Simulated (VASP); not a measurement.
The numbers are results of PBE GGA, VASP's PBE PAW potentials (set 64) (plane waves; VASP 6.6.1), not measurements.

VASP input:

POSCAR:
```
MnO2
1.0
  4.3093907401   0.0000000000   0.0000000000
  0.0000000000   4.3093907401   0.0000000000
  0.0000000000   0.0000000000   2.8140284161
Mn O
2 4
Direct
  0.0000000000   0.0000000000   0.0000000000
  0.5000000000   0.5000000000   0.5000000000
  0.3026134885   0.3026134885   0.0000000000
  0.8026134885   0.1973865115   0.5000000000
  0.1973865115   0.8026134885   0.5000000000
  0.6973865115   0.6973865115   0.0000000000
```

### INCAR
```
# general
SYSTEM   =  MnO2
PREC     =  Accurate
ENCUT    =  620
LREAL    =  F
LASPH    =  T

# electronic loop
EDIFF    =  1E-6
NELM     =  100
ALGO     =  Normal
LMAXMIX  =  4

# smearing
ISMEAR   =  1
SIGMA    =  0.1

# functional
GGA      =  PE

# spin
ISPIN    =  2
MAGMOM   =  2.5 -2.5 -0.0 2*0.0 -0.0

# ions
IBRION   =  2
NSW      =  40
ISIF     =  3
EDIFFG   =  -0.02
PSTRESS  =  300

# output
LWAVE    =  F
LCHARG   =  F
LORBIT   =  10
```

**KPOINTS**
```
Automatic mesh
0
Gamma
7 7 11
0 0 0
```

POTCAR, in this order: Mn_pv O (PBE.64 set). Program: vasp_std.

Energy and stress use the plane-wave basis of the starting cell.

**Question.** Estimate the energy per atom (σ→0), cell moment, volume per atom, band gap (on the k-mesh).

**Answer.** 
```json
{
  "energy per atom (σ→0)": "-7907 meV/atom",
  "cell_moment": "0.00 μB",
  "band gap (on the k-mesh)": "none (metal, semimetal or under 0.01 eV)",
  "volume_per_atom": "8.46 Å³/atom"
}
```

**OSZICAR**
```
...
       N       E                     dE             d eps       ncg     rms          rms(c)
DAV:   1    -0.474417678973E+02   -0.59415E-02   -0.17734E-01  7200   0.300E+00    0.269E-01
DAV:   2    -0.474418473279E+02   -0.79431E-04   -0.78435E-03  8228   0.978E-01    0.241E-01
DAV:   3    -0.474415856231E+02    0.26170E-03   -0.10785E-03  9136   0.473E-01    0.105E-01
DAV:   4    -0.474414845515E+02    0.10107E-03   -0.34055E-04  8068   0.152E-01    0.400E-02
DAV:   5    -0.474414857686E+02   -0.12171E-05   -0.56431E-05  7956   0.542E-02    0.232E-02
DAV:   6    -0.474414849683E+02    0.80023E-06   -0.57478E-06  6500   0.320E-02
   6 F= -.37941328E+02 E0= -.37941436E+02  d E =-.110326E-02  mag=     0.0000
```

The compound is MnO2 in the rutile structure. This run relaxes it under an external pressure of 30 GPa. F and E0 in the last line of OSZICAR include the pressure–volume term, and the energy per atom doesn't. Symmetry was kept, so distortions that lower it aren't found.
